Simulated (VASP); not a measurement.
All values below come from PBE GGA, VASP's PBE PAW potentials (set 64) (plane waves; VASP).

A VASP calculation is set up with these files.

### INCAR
```
! general
SYSTEM  =Si
PREC    =Accurate
ENCUT   =400
LREAL   =F
LASPH   =T

! electronic loop
EDIFF   =1E-8
NELM    =100
ALGO    =Normal

! smearing
ISMEAR  =0
SIGMA   =0.01

! functional
GGA     =PE

! output
LWAVE   =F
LCHARG  =F

! other
LEPSILON=T
```

**KPOINTS**
```
Automatic
0
G
8 8 8
```

### POSCAR
```
Si
1
    0.0000000000     2.7158561729     2.7158561729
    2.7158561729     0.0000000000     2.7158561729
    2.7158561729     2.7158561729     0.0000000000
Si
2
Direct
  0.0000000000   0.0000000000   0.0000000000
  0.2500000000   0.2500000000   0.2500000000
```

POTCAR, in this order: Si (PBE.64 set). Program: vasp_std.

Output of the run:

File OSZICAR:
```
...
RMM:   8    -0.352621713858E+02    0.10407E-06    0.42095E-05   772   0.506E-04
RMM:   9    -0.352621715199E+02   -0.13414E-06    0.15308E-05   585   0.120E-04
RMM:  10    -0.352621718894E+02   -0.36950E-06   -0.63028E-07   408   0.484E-05
RMM:  11    -0.352621718893E+02    0.72554E-10   -0.81063E-08   338   0.429E-05
 Linear response G [H, r] |phi>, progress :
  Direction:   3
       N       E                     dE             d eps       ncg     rms
RMM:   1    -0.226938517836E+02   -0.22694E+02    0.98488E+01  1062   0.465E+01
RMM:   2    -0.184734112191E+02    0.42204E+01   -0.23108E+00   741   0.112E+01
RMM:   3    -0.184776844630E+02   -0.42732E-02   -0.78174E-02   746   0.182E+00
RMM:   4    -0.184764060369E+02    0.12784E-02   -0.26249E-03   791   0.325E-01
RMM:   5    -0.184763569458E+02    0.49091E-04   -0.10421E-04   784   0.603E-02
RMM:   6    -0.184763552121E+02    0.17337E-05   -0.48460E-06   800   0.123E-02
RMM:   7    -0.184763550991E+02    0.11301E-06   -0.12422E-06   808   0.249E-03
RMM:   8    -0.184763550957E+02    0.34644E-08   -0.45691E-06   745   0.537E-04
RMM:   9    -0.184763551248E+02   -0.29125E-07    0.73037E-06   621   0.129E-04
RMM:  10    -0.184763551709E+02   -0.46089E-07    0.24931E-07   441   0.500E-05
RMM:  11    -0.184763551631E+02    0.77868E-08    0.00000E+00   311   0.430E-05
 Linear response to external field (no local field effect), progress :
  Direction:   1
       N       E                     dE             d eps       ncg     rms          rms(c)
RMM:   1    -0.186554942674E+01   -0.18655E+01   -0.93314E+00   954   0.505E+00
RMM:   2    -0.192003842172E+01   -0.54489E-01   -0.22768E-02   738   0.984E-01
RMM:   3    -0.192049554885E+01   -0.45713E-03   -0.49237E-04   735   0.111E-01
RMM:   4    -0.192050547625E+01   -0.99274E-05   -0.14489E-05   749   0.176E-02
RMM:   5    -0.192050579784E+01   -0.32160E-06   -0.55182E-07   751   0.267E-03
RMM:   6    -0.192050580661E+01   -0.87642E-08   -0.40429E-08   699   0.463E-04
 Linear response to external field (no local field effect), progress :
  Direction:   2
       N       E                     dE             d eps       ncg     rms          rms(c)
RMM:   1    -0.188217452729E+01   -0.18822E+01   -0.93685E+00   955   0.507E+00
RMM:   2    -0.193125030162E+01   -0.49076E-01   -0.21953E-02   743   0.958E-01
RMM:   3    -0.193166899601E+01   -0.41869E-03   -0.45670E-04   729   0.106E-01
RMM:   4    -0.193167807251E+01   -0.90765E-05   -0.13557E-05   747   0.167E-02
RMM:   5    -0.193167837356E+01   -0.30105E-06   -0.49581E-07   747   0.253E-03
RMM:   6    -0.193167838250E+01   -0.89402E-08   -0.35276E-08   690   0.437E-04
 Linear response to external field (no local field effect), progress :
  Direction:   3
       N       E                     dE             d eps       ncg     rms          rms(c)
RMM:   1    -0.664278215173E+00   -0.66428E+00   -0.32496E+00   949   0.347E+00
RMM:   2    -0.680467031978E+00   -0.16189E-01   -0.92505E-03   735   0.690E-01
RMM:   3    -0.680639447605E+00   -0.17242E-03   -0.16936E-04   731   0.773E-02
RMM:   4    -0.680642521078E+00   -0.30735E-05   -0.46960E-06   747   0.115E-02
RMM:   5    -0.680642610648E+00   -0.89570E-07   -0.17069E-07   738   0.170E-03
RMM:   6    -0.680642612704E+00   -0.20565E-08   -0.12285E-08   680   0.289E-04
 Linear response to external field, progress :
  Direction:   1
       N       E                     dE             d eps       ncg     rms          rms(c)
RMM:   1    -0.146846774064E+01   -0.14685E+01   -0.72945E+00  1916   0.451E+00
RMM:   2    -0.151056229610E+01   -0.42095E-01   -0.18414E-02  1498   0.878E-01    0.158E+00
RMM:   3    -0.147355192304E+01    0.37010E-01   -0.32470E-02  1466   0.100E+00    0.889E-01
RMM:   4    -0.152362199192E+01   -0.50070E-01   -0.35263E-02  1463   0.110E+00    0.174E-01
RMM:   5    -0.154348067741E+01   -0.19859E-01   -0.12510E-03  1462   0.282E-01    0.339E-02
RMM:   6    -0.154451096019E+01   -0.10303E-02   -0.31126E-05  1525   0.415E-02    0.184E-02
RMM:   7    -0.154539395029E+01   -0.88299E-03   -0.13037E-05  1470   0.286E-02    0.190E-03
RMM:   8    -0.154545668890E+01   -0.62739E-04   -0.30089E-07  1583   0.351E-03    0.637E-04
RMM:   9    -0.154545857460E+01   -0.18857E-05   -0.13480E-08  1532   0.174E-03    0.295E-04
RMM:  10    -0.154546031319E+01   -0.17386E-05    0.10401E-07  1456   0.311E-04    0.548E-05
RMM:  11    -0.154545985915E+01    0.45404E-06   -0.89503E-08   953   0.578E-05    0.161E-05
RMM:  12    -0.154546025622E+01   -0.39707E-06    0.43489E-10   563   0.463E-05    0.178E-06
 Linear response to external field, progress :
  Direction:   2
       N       E                     dE             d eps       ncg     rms          rms(c)
RMM:   1    -0.147218509052E+01   -0.14722E+01   -0.73317E+00  1930   0.454E+00
RMM:   2    -0.151059687414E+01   -0.38412E-01   -0.17680E-02  1497   0.872E-01    0.158E+00
RMM:   3    -0.147355593090E+01    0.37041E-01   -0.32389E-02  1466   0.100E+00    0.889E-01
RMM:   4    -0.152365347783E+01   -0.50098E-01   -0.35366E-02  1466   0.110E+00    0.174E-01
RMM:   5    -0.154347302770E+01   -0.19820E-01   -0.12581E-03  1462   0.283E-01    0.338E-02
RMM:   6    -0.154451244480E+01   -0.10394E-02   -0.32062E-05  1524   0.418E-02    0.185E-02
RMM:   7    -0.154539244161E+01   -0.88000E-03   -0.13214E-05  1471   0.288E-02    0.192E-03
RMM:   8    -0.154545672305E+01   -0.64281E-04   -0.30933E-07  1585   0.355E-03    0.645E-04
RMM:   9    -0.154545846551E+01   -0.17425E-05   -0.12871E-08  1533   0.176E-03    0.297E-04
RMM:  10    -0.154546029083E+01   -0.18253E-05    0.15028E-07  1470   0.313E-04    0.546E-05
RMM:  11    -0.154545983996E+01    0.45087E-06    0.34851E-08   955   0.582E-05    0.161E-05
RMM:  12    -0.154546022971E+01   -0.38975E-06    0.14723E-08   550   0.459E-05    0.174E-06
 Linear response to external field, progress :
  Direction:   3
       N       E                     dE             d eps       ncg     rms          rms(c)
RMM:   1    -0.147134934341E+01   -0.14713E+01   -0.73233E+00  1930   0.454E+00
RMM:   2    -0.151058921610E+01   -0.39240E-01   -0.17804E-02  1497   0.873E-01    0.158E+00
RMM:   3    -0.147355474999E+01    0.37034E-01   -0.32411E-02  1466   0.100E+00    0.889E-01
RMM:   4    -0.152364610405E+01   -0.50091E-01   -0.35347E-02  1466   0.110E+00    0.174E-01
RMM:   5    -0.154347280980E+01   -0.19827E-01   -0.12567E-03  1462   0.283E-01    0.339E-02
RMM:   6    -0.154451260966E+01   -0.10398E-02   -0.31863E-05  1524   0.417E-02    0.185E-02
RMM:   7    -0.154539283678E+01   -0.88023E-03   -0.13165E-05  1465   0.287E-02    0.191E-03
RMM:   8    -0.154545671671E+01   -0.63880E-04   -0.30709E-07  1587   0.355E-03    0.644E-04
RMM:   9    -0.154545846697E+01   -0.17503E-05   -0.97446E-10  1528   0.176E-03    0.297E-04
RMM:  10    -0.154546029067E+01   -0.18237E-05    0.78451E-08  1474   0.313E-04    0.547E-05
RMM:  11    -0.154545983907E+01    0.45160E-06   -0.60121E-08   951   0.581E-05    0.161E-05
RMM:  12    -0.154546022894E+01   -0.38987E-06   -0.42127E-11   550   0.461E-05    0.174E-06
```

OUTCAR:
```
------------------------ aborting loop because EDIFF is reached ----------------------------------------

 HEAD OF MICROSCOPIC STATIC DIELECTRIC TENSOR (INDEPENDENT PARTICLE, excluding Hartree and local field effects)
 ------------------------------------------------------
          14.648775     0.000000     0.000000
           0.000000    14.648775     0.000000
           0.000000     0.000000    14.648775
 ------------------------------------------------------

 MACROSCOPIC STATIC DIELECTRIC TENSOR (including local field effects in DFT)
 ------------------------------------------------------
          14.025240     0.000000     0.000000
           0.000000    14.025240     0.000000
           0.000000     0.000000    14.025240
 ------------------------------------------------------

 PIEZOELECTRIC TENSOR (including local field effects)  for field in x, y, z        (e  Angst)
          XX          YY          ZZ          XY          YZ          ZX
  --------------------------------------------------------------------------------
  x     0.00000     0.00000    -0.00000    -0.00000    -0.00000    -0.00000
  y    -0.00000     0.00000     0.00000    -0.00000     0.00000     0.00000
  z     0.00000    -0.00000     0.00000     0.00000    -0.00000     0.00000

 PIEZOELECTRIC TENSOR (including local field effects)  for field in x, y, z        (C/m^2)
          XX          YY          ZZ          XY          YZ          ZX
  --------------------------------------------------------------------------------
  x     0.00000     0.00000    -0.00000    -0.00000    -0.00000    -0.00000
  y    -0.00000     0.00000     0.00000    -0.00000     0.00000     0.00000
  z     0.00000    -0.00000     0.00000     0.00000    -0.00000     0.00000

 BORN EFFECTIVE CHARGES (including local field effects) (in |e|, cummulative output)
 ---------------------------------------------------------------------------------
 ion    1
    1    -0.00000     0.00000    -0.00000
    2     0.00000    -0.00000     0.00000
    3    -0.00000    -0.00000    -0.00000
 ion    2
    1     0.00000     0.00000     0.00000
    2     0.00000     0.00000    -0.00000
    3     0.00000     0.00000     0.00000
```
(Selected blocks of OUTCAR.)

File OUTCAR:
```
 val. band max:        5.8218463976   @ k =   0.0000   0.0000   0.0000

 cond. band min:       6.4390800585   @ k =   0.3750   0.3750   0.0000


 Fermi energy:         5.8915435555

 k-point     1 :       0.0000    0.0000    0.0000
  band No.  band energies     occupation
      1      -6.1321      2.00000
      2       5.8218      2.00000
      3       5.8218      2.00000
      4       5.8218      2.00000
      5       8.3869      0.00000
      6       8.3869      0.00000
      7       8.3869      0.00000
      8       9.1891      0.00000

 k-point     2 :       0.1250    0.0000    0.0000
  band No.  band energies     occupation
      1      -5.9280      2.00000
      2       4.2252      2.00000
      3       5.5335      2.00000
      4       5.5335      2.00000
      5       8.3254      0.00000
      6       8.8109      0.00000
      7       8.8109      0.00000
      8      10.5340      0.00000

 k-point     3 :       0.2500    0.0000    0.0000
  band No.  band energies     occupation
      1      -5.3327      2.00000
      2       1.8986      2.00000
      3       5.0636      2.00000
      4       5.0636      2.00000
      5       7.8518      0.00000
      6       9.3287      0.00000
      7       9.3287      0.00000
      8      12.7410      0.00000

 k-point     4 :       0.3750    0.0000    0.0000
  band No.  band energies     occupation
      1      -4.4395      2.00000
      2      -0.1200      2.00000
      3       4.7370      2.00000
      4       4.7370      2.00000
      5       7.4884      0.00000
      6       9.2736      0.00000
      7       9.2736      0.00000
      8      13.7054      0.00000

 k-point     5 :       0.5000    0.0000    0.0000
  band No.  band energies     occupation
      1      -3.8022      2.00000
      2      -1.1416      2.00000
      3       4.6253      2.00000
      4       4.6253      2.00000
      5       7.3605      0.00000
      6       9.1628      0.00000
      7       9.1628      0.00000
...
```

The dielectric response may not be converged in the k-mesh; for small gaps it tends to come out too large.

The compound is Si in the diamond structure. This cell is one point of a volume scan, at 0.98 of the reference volume.
